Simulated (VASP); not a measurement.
A VASP calculation is set up with these files.

### INCAR
```
SYSTEM=Os
PREC=Accurate; ENCUT=480; LREAL=.FALSE.
LASPH=.TRUE.
EDIFF=1E-7; NELM=100; ALGO=Normal
LMAXMIX=6
ISMEAR=1; SIGMA=0.1
GGA=PE
ISIF=2
LWAVE=.FALSE.; LCHARG=.FALSE.
```

File POSCAR:
```
Os
8.682310
  0.1559155205  -0.2732268338   0.0000000000
  0.1614117899   0.2764001069   0.0000000000
  0.0000000000   0.0000000000   0.5000000135
Os
2
Direct
  0.3333330000   0.6666670000   0.2500000000
  0.6666670000   0.3333330000   0.7500000000
```

**KPOINTS**
```
Automatic mesh
0
Gamma
14 14 8
0 0 0
```

POTCAR, in this order: Os (PBE.64 set). Program: vasp_std.

### Question
Write an equivalent input for Quantum ESPRESSO's pw.x.

### Answer
One equivalent input (not run):
```
&CONTROL
  calculation = 'scf'
  pseudo_dir = './pseudo'
  outdir = './out'
  tprnfor = .true.
  tstress = .true.
/
&SYSTEM
  ibrav = 0
  nat = 2
  ntyp = 1
  ecutwfc = 74
  occupations = 'smearing'
  smearing = 'methfessel-paxton'
  degauss = 0.00735
  input_dft = 'pbe'
/
&ELECTRONS
  conv_thr = 7.3e-09
  electron_maxstep = 100
/
ATOMIC_SPECIES
  Os 190.230 Os.upf
CELL_PARAMETERS angstrom
     1.3537069   -2.3722401    0.0000000
     1.4014272    2.3997914    0.0000000
     0.0000000    0.0000000    4.3411551
ATOMIC_POSITIONS crystal
  Os   0.3333330  0.6666670  0.2500000
  Os   0.6666670  0.3333330  0.7500000
K_POINTS automatic
  14 14 8 0 0 0
```
What does not carry over: the potentials are each code's own (VASP's PAW set, PseudoDojo norm-conserving files in pw.x), so ENCUT and ecutwfc are chosen apart and not converted; conv_thr bounds pw.x's estimated SCF error, while EDIFF bounds the energy change between steps.

The compound is Os in the hcp structure. This cell was strained or had an atom moved on purpose.
